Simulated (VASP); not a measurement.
All values below come from PBEsol GGA, VASP's PBE PAW potentials (set 64) (plane waves; VASP 6.6.1).

VASP ran on this input.

**INCAR**
```
EDIFFG = -0.01
ENCUT = 520   ! plane-wave cut-off (eV)
SIGMA = 0.1   ! width (eV)
LASPH = .TRUE.   ! aspherical one-centre terms
ALGO = Normal   ! blocked Davidson
EDIFF = 1E-7   ! SCF stop (eV)
ISMEAR = 1
LCHARG = .FALSE.
GGA = PS
LREAL = .FALSE.
SYSTEM = AlB2
PREC = Accurate
NSW = 30
NELM = 100   ! most electronic steps
ISIF = 4   ! ions and shape, fixed volume
LWAVE = .FALSE.
IBRION = 2   ! conjugate gradients
```

### KPOINTS
```
K-points
0
Gamma
 12 12 9
0 0 0
```

File POSCAR:
```
AlB2
1
    1.4683136684    -2.5431934249     0.0000000000
    1.4683136684     2.5431934249     0.0000000000
    0.0000000000     0.0000000000     3.2043300786
Al B
1 2
Direct
  0.0000000000   0.0000000000   1.0000000000
  0.3333330000   0.6666670000   0.5000000000
  0.6666670000   0.3333330000   0.5000000000
```

POTCAR, in this order: Al B (PBE.64 set). Program: vasp_std.

Task: Predict the energy per atom (σ→0), band gap (on the k-mesh).

Result: 
| Item | Value |
|---|---|
| energy per atom (σ→0) | -6.108 eV/atom |
| band gap (on the k-mesh) | none (metal, semimetal or under 0.01 eV) |

### OSZICAR
```
...
   2 F= -.18322141E+02 E0= -.18321765E+02  d E =-.150993E-02
       N       E                     dE             d eps       ncg     rms          rms(c)
DAV:   1    -0.183232316080E+02   -0.10908E-02   -0.13560E-02  2208   0.103E+00    0.770E-02
DAV:   2    -0.183229243608E+02    0.30725E-03   -0.73284E-04  1896   0.193E-01    0.368E-02
DAV:   3    -0.183228692301E+02    0.55131E-04   -0.26572E-04  1976   0.104E-01    0.107E-02
DAV:   4    -0.183228681399E+02    0.10902E-05   -0.72213E-06  1800   0.238E-02    0.401E-03
DAV:   5    -0.183228681069E+02    0.33000E-07   -0.64370E-07  1888   0.555E-03
   3 F= -.18322868E+02 E0= -.18322627E+02  d E =-.223730E-02
```

The compound is AlB2 in the AlB2 type structure. This cell is one point of a volume scan, at 0.94 of the reference volume. Symmetry was kept, so distortions that lower it aren't found. The electron count is odd and the run is not spin-polarised, which forces a metal.
